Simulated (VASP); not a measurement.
All values below come from PBE GGA, VASP's PBE PAW potentials (set 64) (plane waves; VASP 6.6.1).

VASP input:

**KPOINTS**
```
Automatic mesh
0
Gamma
8 8 8
0 0 0
```

INCAR:
```
# general
SYSTEM  =  LiCl
PREC    =  Accurate
ENCUT   =  600   # plane-wave cut-off (eV)
LREAL   =  .FALSE.
LASPH   =  .TRUE.

# electronic loop
EDIFF   =  1E-7   # SCF stop (eV)
NELM    =  100   # most electronic steps
ALGO    =  Normal

# smearing
ISMEAR  =  0
SIGMA   =  0.05   # width (eV)

# functional
GGA     =  PE   # PBE

# ions
IBRION  =  2   # conjugate gradients
NSW     =  30   # most ionic steps
ISIF    =  2   # forces and stress, cell fixed
EDIFFG  =  -0.01

# output
LWAVE   =  .FALSE.
LCHARG  =  .FALSE.
```

File POSCAR:
```
LiCl
1.0
  0.0000000000   2.6085500000   2.5700000000
  2.6085500000   0.0000000000   2.5700000000
  2.6085500000   2.6085500000   0.0000000000
Li Cl
1 1
Cart
  0.0000000000   0.0000000000   0.0000000000
  2.6085500000   2.6085500000   2.5700000000
```

POTCAR, in this order: Li_sv Cl (PBE.64 set). Program: vasp_std.

What does the run give for the energy per atom (σ→0), band gap (on the k-mesh)?

```
Item                               Value
------------------------  --------------
energy per atom (σ→0)     -3.692 eV/atom
band gap (on the k-mesh)         6.13 eV
```

**OSZICAR**
```
...
DAV:   8    -0.738349531982E+01   -0.45124E-02   -0.93086E-03  1168   0.841E-01    0.145E-01
DAV:   9    -0.738348597524E+01    0.93446E-05   -0.33455E-04  1408   0.166E-01    0.476E-02
DAV:  10    -0.738357017803E+01   -0.84203E-04   -0.12869E-04  1140   0.101E-01    0.264E-02
DAV:  11    -0.738357232092E+01   -0.21429E-05   -0.73430E-06  1635   0.239E-02    0.406E-03
DAV:  12    -0.738357298801E+01   -0.66710E-06   -0.45640E-07  1197   0.576E-03    0.476E-03
DAV:  13    -0.738357273158E+01    0.25644E-06   -0.23468E-07  1125   0.376E-03    0.323E-04
DAV:  14    -0.738357272362E+01    0.79593E-08   -0.60838E-09   604   0.816E-04
   1 F= -.73835727E+01 E0= -.73835727E+01  d E =-.738357E+01
```

The compound is LiCl in the rock salt structure. This cell was strained or had an atom moved on purpose.
